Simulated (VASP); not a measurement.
# Na2IBr (R-3m) in VASP: G0W0 quasiparticle levels with PBE

Aim: the G0W0 quasiparticle levels of Na2IBr with PBE.

Everything below comes from runs of VASP 6.6.1. Logs are shortened: lines on timing, memory, paths and dates and some standing lists are left out, and cuts for length are marked.

**1. The cell of the first run**

The structure is trigonal, space group R-3m (No. 166). Conventional cell: a = 4.392 Å, b = 4.392 Å, c = 21.491 Å, α = 90.00°, β = 90.00°, γ = 120.00°. Within 4.0 Å of Br (site symmetry -3m) lie 6 Na at 3.03 Å. I (site symmetry -3m) has 6 Na at 3.18 Å within 4.2 Å. Within 4.0 Å of Na (site symmetry 3m) lie 3 Br at 3.03 Å and 3 I at 3.18 Å.

**2. G0W0 quasiparticle levels, PBE**

File POSCAR:

```
Na2IBr
1.0
    2.1962376557      1.2679984017      7.1636386936
   -2.1962376557      1.2679984017      7.1636386936
    0.0000000000     -2.5359968035      7.1636386936
Br I Na
1 1 2
Direct
    1.0000000000      0.0000000000      0.0000000000
    0.5000000000      0.5000000000      0.5000000000
    0.2562623633      0.2562623633      0.2562623633
    0.7437376367      0.7437376367      0.7437376367
```

File INCAR.step1:

```
PREC = Accurate ; ENCUT = 500
EDIFF = 1E-8 ; ISMEAR = 0
SIGMA = 0.01 ; LREAL = False
LASPH = True ; NELM = 100
ALGO = Normal ; LWAVE = True
LCHARG = False ; GGA = PE
```

File INCAR.step2:

```
PREC = Accurate ; ENCUT = 500
EDIFF = 1E-8 ; ISMEAR = 0
SIGMA = 0.01 ; LREAL = False
LASPH = True ; NELM = 1
ALGO = Exact ; LWAVE = True
LCHARG = False ; GGA = PE
NBANDS = 373 ; LOPTICS = True
ISTART = 1
```

File INCAR.step3:

```
PREC = Accurate ; ENCUT = 500
EDIFF = 1E-8 ; ISMEAR = 0
SIGMA = 0.01 ; LREAL = False
LASPH = True ; ALGO = EVGW0
LWAVE = False ; LCHARG = False
GGA = PE ; NELMGW = 1
NBANDS = 373 ; ENCUTGW = 120.0
NOMEGA = 96 ; PRECFOCK = Fast
ISTART = 1 ; NBANDSGW = 24
OMEGAMAX = 20
```

File KPOINTS:

```
regular mesh
0
Gamma
  4 4 4
```

Potentials or basis: VASP PAW PBE potentials, release 64 (Br_GW, I_GW, Na_sv_GW).

Started as:

```console
cat potpaw_PBE.64/Br_GW/POTCAR potpaw_PBE.64/I_GW/POTCAR potpaw_PBE.64/Na_sv_GW/POTCAR > POTCAR
cp INCAR.step1 INCAR
mpirun -np 1 vasp_std > vasp.out
cp INCAR.step2 INCAR
mpirun -np 1 vasp_std > vasp.out
cp INCAR.step3 INCAR
mpirun -np 1 vasp_std > vasp.out
```

OUTCAR:

```text
PREC = Accurate
   ENCUT = 500
   EDIFF = 1E-8
   ISMEAR = 0
   LREAL = False
   LASPH = True
   GGA = PE
   NELMGW = 1
   ENCUTGW = 120.0
   PRECFOCK = Fast
   ISTART = 1

 ion  position               nearest neighbor table
   1  0.000  0.000  0.000-
   2  0.500  0.500  0.500-
   3  0.256  0.256  0.256-
   4  0.744  0.744  0.744-

  LATTYP: Found a trigonal (rhomboedric) cell.
 ALAT       =     7.5992762234
 COS(alpha) =     0.8329508766

  Lattice vectors:

 A1 = (   2.1962376557,   1.2679984017,   7.1636386936)
 A2 = (  -2.1962376557,   1.2679984017,   7.1636386936)
 A3 = (   0.0000000000,  -2.5359968035,   7.1636386936)

Analysis of symmetry for initial positions (statically):
=====================================================================
 Subroutine PRICEL returns:
 Original cell was already a primitive cell.

 Routine SETGRP: Setting up the symmetry group for a
 trigonal (rhombohedral) supercell.

 Subroutine GETGRP returns: Found 12 space group operations
 (whereof 12 operations were pure point group operations)
 out of a pool of 12 trial point group operations.

The static configuration has the point symmetry D_3d.

Analysis of symmetry for dynamics (positions and initial velocities):
=====================================================================
 Subroutine PRICEL returns:
 Original cell was already a primitive cell.

 Routine SETGRP: Setting up the symmetry group for a
 trigonal (rhombohedral) supercell.

 Subroutine GETGRP returns: Found 12 space group operations
 (whereof 12 operations were pure point group operations)
 out of a pool of 12 trial point group operations.

The dynamic configuration has the point symmetry D_3d.

 Subroutine INISYM returns: Found 12 space group operations
 (whereof 12 operations are pure point group operations),
 and found     1 'primitive' translations

----------------------------------------------------------------------------------------

                                     Primitive cell

  volume of cell :     119.6969

  direct lattice vectors                    reciprocal lattice vectors
     2.196237656  1.267998402  7.163638694     0.227662065  0.131440755  0.046531288
    -2.196237656  1.267998402  7.163638694    -0.227662065  0.131440755  0.046531288
     0.000000000 -2.535996803  7.163638694     0.000000000 -0.262881509  0.046531288

  length of vectors
     7.599276223  7.599276223  7.599276223     0.266967879  0.266967879  0.266967879

  position of ions in fractional coordinates (direct lattice)
     0.000000000  0.000000000  0.000000000
     0.500000000  0.500000000  0.500000000
     0.256262363  0.256262363  0.256262363
     0.743737637  0.743737637  0.743737637

  ion indices of the primitive-cell ions
   primitive index   ion index
                 1           1
                 2           2
                 3           3
                 4           4

----------------------------------------------------------------------------------------

 KPOINTS: regular mesh

Automatic generation of k-mesh.
 Grid dimensions read from file:
 generate k-points for:    4    4    4

 Generating k-lattice:

  Cartesian coordinates                     Fractional coordinates (reciprocal lattice)
     0.056915516  0.032860189  0.011632822     0.250000000 -0.000000000  0.000000000
    -0.056915516  0.032860189  0.011632822    -0.000000000  0.250000000  0.000000000
     0.000000000 -0.065720377  0.011632822     0.000000000  0.000000000  0.250000000

  Length of vectors
     0.066741970  0.066741970  0.066741970

  Shift w.r.t. Gamma in fractional coordinates (k-lattice)
     0.000000000  0.000000000  0.000000000

 Subroutine IBZKPT returns following result:
 ===========================================

 Found     13 irreducible k-points:

 Following reciprocal coordinates:
            Coordinates               Weight
  0.000000  0.000000  0.000000      1.000000
  0.250000 -0.000000  0.000000      6.000000
  0.500000 -0.000000  0.000000      3.000000
  0.250000  0.250000  0.000000      6.000000
  0.500000  0.250000  0.000000     12.000000
 -0.250000  0.250000  0.000000      6.000000
  0.500000  0.500000  0.000000      3.000000
  0.250000  0.250000  0.250000      2.000000
  0.500000  0.250000  0.250000      6.000000
 -0.250000  0.250000  0.250000      6.000000
  0.500000  0.500000  0.250000      6.000000
 -0.250000  0.500000  0.250000      6.000000
  0.500000  0.500000  0.500000      1.000000
   k-points           NKPTS =     13   k-points in BZ     NKDIM =     64   number of bands    NBANDS=    373
   number of dos      NEDOS =    301   number of ions     NIONS =      4
   total plane-waves  NPLWV = 175616
   dimension x,y,z NGX =    56 NGY =   56 NGZ =   56
   dimension x,y,z NGXF=   112 NGYF=  112 NGZF=  112
   ions per type =               1   1   2
   NGX,Y,Z   is equivalent  to a cutoff of  12.25, 12.25, 12.25 a.u.
   NGXF,Y,Z  is equivalent  to a cutoff of  24.50, 24.50, 24.50 a.u.
 SYSTEM =  unknown system
   PREC   = accura    normal or accurate (medium, high low for compatibility)
   ISTART =      1    job   : 0-new  1-cont  2-samecut
   ICHARG =      0    charge: 1-file 2-atom 10-const
   ISPIN  =      1    spin polarized calculation?
   LNONCOLLINEAR =      F non collinear calculations
   LSORBIT =      F    spin-orbit coupling
   LASPH  =      T    aspherical Exc in radial PAW
   ENCUT  =  500.0 eV  36.75 Ry    6.06 a.u.  13.86 13.86 13.86*2*pi/ulx,y,z
   NELM   =     60;   NELMIN=  2; NELMDL=  0     # of ELM steps
   EDIFF  = 0.1E-07   stopping-criterion for ELM
   LREAL  =      F    real-space projection
   EDIFFG = 0.1E-06   stopping-criterion for IOM
   NSW    =      0    number of steps for IOM
   IBRION =     -1    ionic relax: 0-MD 1-quasi-New 2-CG
   NFREE  =      0    steps in history (QN), initial steepest desc. (CG)
   ISIF   =      0    stress and relaxation
   ISYM   =      3    0-nonsym 1-usesym 2-fastsym
   POTIM  = 0.5000    time-step for ionic-motion
   TEBEG  =    0.0;   TEEND  =   0.0 temperature during run
   PSTRESS=    0.0 pullay stress
   NELECT =      32.0000    total number of electrons
   NUPDOWN=      -1.0000    fix difference up-down
   EMIN   =  10.00;   EMAX   =-10.00  energy-range for DOS
   EFERMI =   0.00;   METHOD = LEGACY
   ISMEAR =     0;   SIGMA  =   0.01  broadening in eV -4-tet -1-fermi 0-gaus
   EFERMI_NEDOS =   21; number of points for ismear=-14 and -15
   IALGO  =     38    algorithm
   IMIX   =      4    mixing-type and parameters
     AMIX     =   0.40;   BMIX     =  1.00
     AMIX_MAG =   1.60;   BMIX_MAG =  1.00
  volume/ion in A,a.u.               =      29.92       201.94
  Fermi-wavevector in a.u.,A,eV,Ry     =   1.054623  1.992948 15.132799  1.112229
  Thomas-Fermi vector in A             =   2.189790
   LORBIT       =      0    0 simple, 1 ext, 2 COOP (PROOUT), +10 PAW based schemes
   GGA     = PE    functional components
   LHFCALC =     T    Hartree Fock is set to
   PRECFOCK=fast      Normal, Fast or Accurate (Low or Medium for compatibility)
   ENCUT4O =  -1.0   cutoff for four orbital integrals eV
   NKREDX  =     1    reduce k-point grid by
   NKREDY  =     1    reduce k-point grid by
   NKREDZ  =     1    reduce k-point grid by
   AEXX    =    1.0000 exact exchange contribution
   HFSCREEN=    0.0000 screening length (either q_TF or 0.3 A-1)
   HFSCREENC=   0.0000 screening length for correlation (either q_TF or 0.3 A-1)
   ENCUTFOCK=  -1.0 apply spherical cutoff to Coloumb kernel
   IVDW    =     0    specifies the selected vdW correction
   LEPSILON=     F    determine dielectric tensor
   LRPA    =     F    only Hartree local field effects (RPA)
   LRPAFORCE           =     F    calculate RPA forces
   ENCUTGW             = 120.0    cutoff for response function in eV
   ENCUTGWSOFT         =  96.0    soft cutoff for Coulomb kernel in GW response function in eV
   ENCUTLF             =  -1.0    cutoff for local field effects
   NELMGW              =     1    number of iterations in solving QP/BSE equation
   NELMHF              =     1    number of iterations in the inner HF iteration
   NKREDLFX            =     1    NKREDLFY  =   1   NKREDLFZ  =   1
 non-spin polarized calculation
 Gauss-broadening in eV      SIGMA  =   0.01
  energy-cutoff  :      500.00
  volume of cell :      119.70
 maximum number of plane-waves:      3062
  NGX = 30; NGY = 30; NGZ = 30
   NGX = 27   NGY = 27   NGZ = 27
 maximum number of plane-waves:       368
 NGX is ok and might be reduce to    30

 QP shifts <psi_nk| G(iteration)W_0 |psi_nk>: iteration 1
 for sc-GW calculations column KS-energies equals QP-energies in previous step
 and V_xc(KS)=  KS-energies - (<T + V_ion + V_H > + <T+V_H+V_ion>^1  + <V_x>^1)

 k-point   1 :       0.0000    0.0000    0.0000
  band No.  KS-energies  QP-energies   sigma(KS)   V_xc(KS)     V^pw_x(r,r')   Z            occupation Imag(sigma)

      1     -49.9490     -59.0980     -41.4510     -29.2787     -49.1330       0.7516       2.0000       0.2147
      2     -49.9490     -59.0980     -41.4510     -29.2787     -49.1330       0.7516       2.0000       0.2147
      3     -21.8984     -27.4036     -35.3692     -28.2720     -41.2905       0.7757       2.0000       0.0675
      4     -21.8875     -27.4482     -35.4244     -28.3129     -41.3452       0.7819       2.0000       0.0563
      5     -21.8875     -27.4482     -35.4244     -28.3129     -41.3452       0.7819       2.0000       0.0563
      6     -21.8875     -27.4482     -35.4244     -28.3129     -41.3452       0.7819       2.0000       0.0563
[... 16 lines left out ...]
     23       9.0236       9.6805      -6.4692      -7.2743      -3.0291       0.8159       0.0000      -0.0637
     24       9.5966      10.5529      -8.4531      -9.6778      -4.4434       0.7808       0.0000      -0.0965

 k-point   2 :       0.2500   -0.0000    0.0000
  band No.  KS-energies  QP-energies   sigma(KS)   V_xc(KS)     V^pw_x(r,r')   Z            occupation Imag(sigma)

      1     -49.9490     -59.0745     -41.4511     -29.2788     -49.1332       0.7497       2.0000       0.2147
      2     -49.9490     -59.0745     -41.4511     -29.2788     -49.1332       0.7497       2.0000       0.2147
      3     -21.8964     -27.4051     -35.3798     -28.2817     -41.3005       0.7761       2.0000       0.0631
      4     -21.8894     -27.4423     -35.4165     -28.3061     -41.3371       0.7810       2.0000       0.0575
      5     -21.8894     -27.4423     -35.4165     -28.3061     -41.3371       0.7810       2.0000       0.0575
      6     -21.8894     -27.4423     -35.4165     -28.3061     -41.3371       0.7810       2.0000       0.0575
[... 16 lines left out ...]
     23       9.3642      10.1304      -7.1653      -8.1160      -3.6032       0.8059       0.0000      -0.0703
     24       9.6915      10.4396      -7.1289      -8.0582      -3.5121       0.8050       0.0000      -0.0721

 k-point   3 :       0.5000   -0.0000    0.0000
  band No.  KS-energies  QP-energies   sigma(KS)   V_xc(KS)     V^pw_x(r,r')   Z            occupation Imag(sigma)

      1     -49.9490     -59.1254     -41.4511     -29.2789     -49.1332       0.7539       2.0000       0.2147
      2     -49.9490     -59.1254     -41.4511     -29.2789     -49.1332       0.7539       2.0000       0.2147
      3     -21.8916     -27.4228     -35.4063     -28.2981     -41.3266       0.7781       2.0000       0.0586
      4     -21.8916     -27.4228     -35.4063     -28.2981     -41.3266       0.7781       2.0000       0.0586
      5     -21.8916     -27.4228     -35.4063     -28.2981     -41.3266       0.7781       2.0000       0.0586
      6     -21.8916     -27.4228     -35.4063     -28.2981     -41.3266       0.7781       2.0000       0.0586
[... 246 lines left out ...]
      1     -49.9490     -59.0963     -41.4511     -29.2789     -49.1331       0.7515       2.0000       0.2147
      2     -49.9490     -59.0963     -41.4511     -29.2789     -49.1331       0.7515       2.0000       0.2147
      3     -21.8949     -27.4141     -35.3915     -28.2844     -41.3122       0.7766       2.0000       0.0617
      4     -21.8949     -27.4141     -35.3915     -28.2844     -41.3122       0.7766       2.0000       0.0617
      5     -21.8900     -27.4220     -35.4132     -28.3050     -41.3334       0.7782       2.0000       0.0571
      6     -21.8900     -27.4220     -35.4132     -28.3050     -41.3334       0.7782       2.0000       0.0571
[... 16 lines left out ...]
     23       9.7111      10.4922      -7.3065      -8.2823      -3.6431       0.8004       0.0000      -0.0759
     24      10.0664      10.8676      -7.2743      -8.2771      -3.5916       0.7989       0.0000      -0.0794

 k-point  13 :       0.5000    0.5000    0.5000
  band No.  KS-energies  QP-energies   sigma(KS)   V_xc(KS)     V^pw_x(r,r')   Z            occupation Imag(sigma)

      1     -49.9491     -59.0421     -41.4506     -29.2786     -49.1327       0.7470       2.0000       0.2147
      2     -49.9491     -59.0421     -41.4506     -29.2786     -49.1327       0.7470       2.0000       0.2147
      3     -21.8958     -27.4073     -35.3799     -28.2852     -41.3013       0.7769       2.0000       0.0617
      4     -21.8916     -27.4224     -35.3988     -28.3004     -41.3184       0.7792       2.0000       0.0624
      5     -21.8874     -27.4492     -35.4256     -28.3126     -41.3467       0.7819       2.0000       0.0562
      6     -21.8874     -27.4492     -35.4256     -28.3126     -41.3467       0.7819       2.0000       0.0562
[... 16 lines left out ...]
     23       9.2542      10.0177      -6.7848      -7.7221      -3.3299       0.8145       0.0000      -0.0670
     24       9.2542      10.0177      -6.7848      -7.7221      -3.3299       0.8145       0.0000      -0.0670
```

Wall time 74 min (1 thread of Intel Xeon 6975P-C (Granite Rapids), shared host); peak memory 2.9 GiB.

Results:

| Item | Value |
| --- | --- |
| Quasiparticle gap | 5.46 eV |
| Least direct quasiparticle gap | 5.46 eV |
| Band gap of the starting levels on the mesh | 3.32 eV |
| Least direct gap of the starting levels on the mesh | 3.32 eV |

Caveat: the k points lie up to 0.42 Å⁻¹ apart; bands, screening cutoff and mesh are small and nothing is extrapolated, so the quasiparticle values aren't converged; spin-orbit coupling is left out, which moves the levels of the heavy elements.
